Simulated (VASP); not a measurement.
Input for VASP

### INCAR
```
SYSTEM = P
PREC = Accurate
ENCUT = 400
EDIFF = 1E-6
NELM = 100
ALGO = Normal
LREAL = .FALSE.
LASPH = .TRUE.
ISMEAR = 0
SIGMA = 0.05
GGA = PE
LWAVE = .FALSE.
LCHARG = .FALSE.
ISIF = 2
```

### KPOINTS
```
Automatic mesh
0
Gamma
6 6 5
0 0 0
```

### POSCAR
```
P
1
    1.6550000000     5.2400000000     0.0000000000
    1.6550000000    -5.2400000000    -0.0000000000
    0.0000000000     0.0000000000     4.3800000000
P
4
Direct
  0.8983000000   0.1017000000   0.9194000000
  0.6017000000   0.3983000000   0.4194000000
  0.3983000000   0.6017000000   0.5806000000
  0.1017000000   0.8983000000   0.0806000000
```

POTCAR, in this order: P (PBE.64 set). Program: vasp_std.

The resulting files:

standard output:
```
 -----------------------------------------------------------------------------
|                                                                             |
|     EEEEEEE  RRRRRR   RRRRRR   OOOOOOO  RRRRRR      ###     ###     ###     |
|     E        R     R  R     R  O     O  R     R     ###     ###     ###     |
|     E        R     R  R     R  O     O  R     R     ###     ###     ###     |
|     EEEEE    RRRRRR   RRRRRR   O     O  RRRRRR       #       #       #      |
|     E        R   R    R   R    O     O  R   R                               |
|     E        R    R   R    R   O     O  R    R      ###     ###     ###     |
|     EEEEEEE  R     R  R     R  OOOOOOO  R     R     ###     ###     ###     |
|                                                                             |
|     ERROR: the triple product of the basis vectors is negative exchange     |
|     two basis vectors                                                       |
|                                                                             |
|       ---->  I REFUSE TO CONTINUE WITH THIS SICK JOB ... BYE!!! <----       |
|                                                                             |
 -----------------------------------------------------------------------------
```

From input and log, find the fault in this run and mend it.

The cause: the lattice vectors form a left-handed set. VASP stops with an error: ERROR: the triple product of the basis vectors is negative exchange two basis vectors ----> I REFUSE TO CONTINUE WITH THIS SICK JOB ... BYE!!! <---- To mend it, correct POSCAR.
### POSCAR
```
P
1
    1.6550000000    -5.2400000000    -0.0000000000
    1.6550000000     5.2400000000     0.0000000000
    0.0000000000     0.0000000000     4.3800000000
P
4
Direct
  0.1017000000   0.8983000000   0.9194000000
  0.3983000000   0.6017000000   0.4194000000
  0.6017000000   0.3983000000   0.5806000000
  0.8983000000   0.1017000000   0.0806000000
```
The mended run (PBE GGA, plane waves, VASP's PBE PAW potentials (set 64)) converges, and its OSZICAR ends with
```
   1 F= -.21457108E+02 E0= -.21457058E+02  d E =-.995744E-04
```

The compound is P in the black structure. The cell was not relaxed at this level.
